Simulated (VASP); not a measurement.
# ThSb2 (P4/nmm) in VASP: a series of runs, part 2 of 2

VASP 6.6.1.

## Step 4: Single point, PBEsol

This run uses another cell than the first one, of 31.73 Å³/atom, 1.110 times its volume.

INCAR

```
PREC = Accurate ; ENCUT = 520
EDIFF = 1E-6 ; ISMEAR = 0
SIGMA = 0.05 ; LREAL = False
LASPH = True ; NELM = 100
ALGO = Normal ; ISIF = 2
LWAVE = False ; LCHARG = True
GGA = PS ; LELF = True
LVHAR = True ; NBANDS = 31
```

KPOINTS

```
Automatic mesh
0
Gamma
  4 4 2
```

POSCAR

```
ThSb2
1.0
    4.7618393918      0.0000000000      0.0000000000
    0.0000000000      4.7618393918      0.0000000000
    0.0000000000      0.0000000000      8.3952039496
Th Sb
2 4
Direct
    0.5000000000      0.0000000000      0.2058000000
    0.0000000000      0.5000000000      0.7942000000
    0.5000000000      0.0000000000      0.6497000000
    0.0000000000      0.5000000000      0.3503000000
    0.0000000000      0.0000000000      0.0000000000
    0.5000000000      0.5000000000      0.0000000000
```

Potentials or basis: VASP PAW PBE potentials, release 64 (Th, Sb).

Run with:

```sh
> cat potpaw_PBE.64/Th/POTCAR potpaw_PBE.64/Sb/POTCAR > POTCAR
> mpirun -np 1 vasp_std > vasp.out
```

OUTCAR:

```text
PREC = Accurate
   ENCUT = 520
   EDIFF = 1E-6
   ISMEAR = 0
   LREAL = False
   LASPH = True
   NELM = 100
   ISIF = 2
   GGA = PS

 ion  position               nearest neighbor table
   1  0.500  0.000  0.206-   5 2.94   6 2.94   6 2.94   5 2.94   4 3.58   4 3.58   4 3.58   4 3.58
                             3 3.73
   2  0.000  0.500  0.794-   5 2.94   6 2.94   5 2.94   6 2.94   3 3.58   3 3.58   3 3.58   3 3.58
                             4 3.73
   3  0.500  0.000  0.650-   2 3.58   2 3.58   2 3.58   2 3.58   1 3.73   6 3.78   6 3.78   5 3.78
                             5 3.78
   4  0.000  0.500  0.350-   1 3.58   1 3.58   1 3.58   1 3.58   2 3.73   5 3.78   6 3.78   6 3.78
                             5 3.78
   5  0.000  0.000  0.000-   2 2.94   2 2.94   1 2.94   1 2.94   6 3.37   6 3.37   6 3.37   6 3.37
                             4 3.78   3 3.78   4 3.78   3 3.78
   6  0.500  0.500  0.000-   2 2.94   2 2.94   1 2.94   1 2.94   5 3.37   5 3.37   5 3.37   5 3.37
                             4 3.78   4 3.78   3 3.78   3 3.78

  LATTYP: Found a simple tetragonal cell.
 ALAT       =     4.7618393918
 C/A-ratio  =     1.7630170316

  Lattice vectors:

 A1 = (   4.7618393918,   0.0000000000,   0.0000000000)
 A2 = (   0.0000000000,   4.7618393918,   0.0000000000)
[... 180 lines left out ...]
 Fermi energy:         6.5431592410

 k-point     1 :       0.0000    0.0000    0.0000
  band No.  band energies     occupation
      1     -33.1069      2.00000
      2     -33.0993      2.00000
      3     -11.4992      2.00000
      4     -11.1585      2.00000
      5     -11.1585      2.00000
      6     -11.1553      2.00000
[... 397 lines left out ...]
     30       8.5899      0.00000
     31       8.6953      0.00000

------------------------ aborting loop because EDIFF is reached ----------------------------------------

  FORCE on cell =-STRESS in cart. coord.  units (eV):
  Direction    XX          YY          ZZ          XY          YZ          ZX
  --------------------------------------------------------------------------------------
  -------------------------------------------------------------------------------------
  Total        1.7529729      1.7529729      5.2032670      0.0000000      0.0000000      0.0000000
  in kB       14.7538391     14.7538391     43.7931272      0.0000000      0.0000000      0.0000000
  external PRESSURE =      24.4336018 kB  Pullay stress =       0.0000000 kB

 VOLUME and BASIS-vectors are now :
 -----------------------------------------------------------------------------
  energy-cutoff  :      520.00
  volume of cell :      190.36
      direct lattice vectors                 reciprocal lattice vectors
     4.761839392  0.000000000  0.000000000     0.210002883  0.000000000  0.000000000
     0.000000000  4.761839392  0.000000000     0.000000000  0.210002883  0.000000000
     0.000000000  0.000000000  8.395203950     0.000000000  0.000000000  0.119115629

 POSITION                                       TOTAL-FORCE (eV/Angst)
 -----------------------------------------------------------------------------------
      2.38092      0.00000      1.72773         0.000000      0.000000      4.340580
      0.00000      2.38092      6.66747         0.000000     -0.000000     -4.340580
      2.38092      0.00000      5.45436         0.000000      0.000000      0.063391
      0.00000      2.38092      2.94084         0.000000     -0.000000     -0.063391
      0.00000      0.00000      0.00000         0.000000      0.000000      0.000000
      2.38092      2.38092      0.00000         0.000000      0.000000      0.000000
 -----------------------------------------------------------------------------------
    total drift:                                0.000000      0.000000      0.000000

  FREE ENERGIE OF THE ION-ELECTRON SYSTEM (eV)
  ---------------------------------------------------
  free  energy   TOTEN  =       -35.1081485852 eV

  energy  without entropy=      -35.0957967428  energy(sigma->0) =      -35.10197266
```

stdout:

```text
POSCAR found type information on POSCAR ThSb
 POSCAR found :  2 types and       6 ions
 scaLAPACK will be used
 -----------------------------------------------------------------------------
|                                                                             |
|                                                                             |
|     You enforced a specific xc type in the INCAR file but a different       |
|     I HOPE YOU KNOW WHAT YOU ARE DOING!                                     |
|                                                                             |
 -----------------------------------------------------------------------------

 LDA part: xc-table for (Slater+PW92), standard interpolation
 POSCAR, INCAR and KPOINTS ok, starting setup
 FFT: planning ... GRIDC
 FFT: planning ... GRID_SOFT
 FFT: planning ... GRID
 WAVECAR not read
 entering main loop
```

Run time: 88 s. Hardware: 1 thread of Intel Xeon Platinum 8488C (Sapphire Rapids), shared host; peak memory 0.29 GiB.

Results:

```
Free energy            : -35.1081 eV
Pressure               : 2.4 GPa
Largest force          : 4.341 eV/Å
Band gap on the k mesh : none (metal or under the smearing width)
```

Forces in eV/Å, atoms in the order of the input:
```
Th   0.000  0.000  4.341
Th   0.000  0.000 -4.341
Sb   0.000  0.000  0.063
Sb   0.000  0.000 -0.063
Sb   0.000  0.000  0.000
Sb   0.000  0.000  0.000
```

Caveat: the k mesh is coarse (spacing up to 0.37 Å⁻¹), so the values aren't converged; the PAW data sets were made with another functional, which shifts forces and pressure a little; spin-orbit coupling is left out, which moves the levels of the heavy elements.

## Step 5: Single point, PBEsol

This run uses another cell than the first one, of 28.78 Å³/atom, 1.007 times its volume.

INCAR

```
SYSTEM = ThSb2
PREC = Accurate
ENCUT = 520
EDIFF = 1E-6
ISMEAR = 0
SIGMA = 0.05
LREAL = .False.
LASPH = .True.
NELM = 100
ALGO = Normal
ISIF = 2
LWAVE = .False.
LCHARG = .True.
GGA = PS
LELF = .True.
LVHAR = .True.
NBANDS = 31
```

KPOINTS

```
Automatic mesh
0
Gamma
  4 4 2
  0 0 0
```

POSCAR

```
ThSb2
1.0
    4.3507465123      0.0000000000      0.0000000000
    0.0000000000      4.3507465123      0.0000000000
    0.0000000000      0.0000000000      9.1238849262
Th Sb
2 4
Direct
    0.5000000000      0.0000000000      0.2767658899
    0.0000000000      0.5000000000      0.7232341101
    0.5000000000      0.0000000000      0.6320942492
    0.0000000000      0.5000000000      0.3679057508
    0.0000000000      0.0000000000      0.0000000000
    0.5000000000      0.5000000000      0.0000000000
```

Potentials or basis: VASP PAW PBE potentials, release 64 (Th, Sb).

Run with:

```sh
> cat potpaw_PBE.64/Th/POTCAR potpaw_PBE.64/Sb/POTCAR > POTCAR
> mpirun -np 1 vasp_std > vasp.out
```

OUTCAR:

```text
SYSTEM = ThSb2
   PREC = Accurate
   ENCUT = 520
   EDIFF = 1E-6
   ISMEAR = 0
   LREAL = .False.
   LASPH = .True.
   NELM = 100
   ISIF = 2
   GGA = PS

 ion  position               nearest neighbor table
   1  0.500  0.000  0.277-   4 3.19   4 3.19   4 3.19   4 3.19   3 3.24   6 3.33   6 3.33   5 3.33
                             5 3.33
   2  0.000  0.500  0.723-   3 3.19   3 3.19   3 3.19   3 3.19   4 3.24   5 3.33   6 3.33   6 3.33
                             5 3.33
   3  0.500  0.000  0.632-   2 3.19   2 3.19   2 3.19   2 3.19   1 3.24
   4  0.000  0.500  0.368-   1 3.19   1 3.19   1 3.19   1 3.19   2 3.24
   5  0.000  0.000  0.000-   6 3.08   6 3.08   6 3.08   6 3.08   2 3.33   1 3.33   1 3.33   2 3.33

   6  0.500  0.500  0.000-   5 3.08   5 3.08   5 3.08   5 3.08   2 3.33   2 3.33   1 3.33   1 3.33

  LATTYP: Found a simple tetragonal cell.
 ALAT       =     4.3507465123
 C/A-ratio  =     2.0970849256

  Lattice vectors:

 A1 = (   4.3507465123,   0.0000000000,   0.0000000000)
 A2 = (   0.0000000000,   4.3507465123,   0.0000000000)
 A3 = (   0.0000000000,   0.0000000000,   9.1238849262)

[... 175 lines left out ...]
 cond. band min:       7.8188329660   @ k =   0.0000   0.0000   0.5000
 fundamental gap:      0.1047574994
 Fermi energy:         7.8110032861

 k-point     1 :       0.0000    0.0000    0.0000
  band No.  band energies     occupation
      1     -31.9244      2.00000
      2     -31.9223      2.00000
      3     -10.1205      2.00000
      4      -9.9200      2.00000
      5      -9.7965      2.00000
      6      -9.7965      2.00000
[... 397 lines left out ...]
     30       9.9904      0.00000
     31      10.0536      0.00000

------------------------ aborting loop because EDIFF is reached ----------------------------------------

  FORCE on cell =-STRESS in cart. coord.  units (eV):
  Direction    XX          YY          ZZ          XY          YZ          ZX
  --------------------------------------------------------------------------------------
  -------------------------------------------------------------------------------------
  Total       -0.4490890     -0.4490890     -0.5313326      0.0000000      0.0000000     -0.0000000
  in kB       -4.1661567     -4.1661567     -4.9291238      0.0000000      0.0000000     -0.0000000
  external PRESSURE =      -4.4204791 kB  Pullay stress =       0.0000000 kB

 VOLUME and BASIS-vectors are now :
 -----------------------------------------------------------------------------
  energy-cutoff  :      520.00
  volume of cell :      172.71
      direct lattice vectors                 reciprocal lattice vectors
     4.350746512  0.000000000  0.000000000     0.229845613  0.000000000  0.000000000
     0.000000000  4.350746512  0.000000000     0.000000000  0.229845613  0.000000000
     0.000000000  0.000000000  9.123884926     0.000000000  0.000000000  0.109602434

 POSITION                                       TOTAL-FORCE (eV/Angst)
 -----------------------------------------------------------------------------------
      2.17537      0.00000      2.52518         0.000000      0.000000     -0.031472
      0.00000      2.17537      6.59870         0.000000      0.000000      0.031472
      2.17537      0.00000      5.76716         0.000000     -0.000000     -0.012116
      0.00000      2.17537      3.35673        -0.000000      0.000000      0.012116
      0.00000      0.00000      0.00000         0.000000     -0.000000      0.000000
      2.17537      2.17537      0.00000         0.000000      0.000000      0.000000
 -----------------------------------------------------------------------------------
    total drift:                                0.000000      0.000000      0.000000

  FREE ENERGIE OF THE ION-ELECTRON SYSTEM (eV)
  ---------------------------------------------------
  free  energy   TOTEN  =       -39.3148728553 eV

  energy  without entropy=      -39.3095750880  energy(sigma->0) =      -39.31222397
```

Run time: 75 s. Hardware: 1 thread of Intel Xeon Platinum 8488C (Sapphire Rapids), shared host; peak memory 0.27 GiB.

Results:

- Free energy: -39.3149 eV
- Pressure: -0.4 GPa
- Largest force: 0.031 eV/Å
- Band gap on the k mesh: none (metal or under the smearing width)

Forces in eV/Å, atoms in the order of the input:
```
Th   0.000  0.000 -0.031
Th   0.000  0.000  0.031
Sb   0.000  0.000 -0.012
Sb   0.000  0.000  0.012
Sb   0.000  0.000  0.000
Sb   0.000  0.000  0.000
```

Caveat: the k mesh is coarse (spacing up to 0.36 Å⁻¹), so the values aren't converged; the PAW data sets were made with another functional, which shifts forces and pressure a little; spin-orbit coupling is left out, which moves the levels of the heavy elements.

## Step 6: Overview

```csv
task,cell,k mesh,cutoff (eV),mesh quality,gap on the mesh (eV),pressure (GPa),largest force (eV/Å)
single point,"P4/nmm, 28.58 Å³/atom",6 × 6 × 4,520,not flagged,none,0.2,0.03
relaxation of shape and atoms at fixed volume,relaxed at fixed volume,6 × 6 × 4,600,not flagged,none,0.2,0.01
single point,"P4/nmm, 31.73 Å³/atom",4 × 4 × 2,520,coarse,none,2.4,4.34
single point,"P4/nmm, 28.78 Å³/atom",4 × 4 × 2,520,coarse,none,-0.4,0.03
```

Alike in all rows: level PBEsol; potentials or basis VASP PAW PBE potentials, release 64 (Th, Sb); no spin polarisation; smearing gaussian 0.05 eV.

Caveats: some runs use coarse meshes; the PAW data sets were made with another functional, which shifts forces and pressure a little; spin-orbit coupling is left out, which moves the levels of the heavy elements.

Total energies depend on the potentials used, so only differences within one code and one set of settings carry meaning.
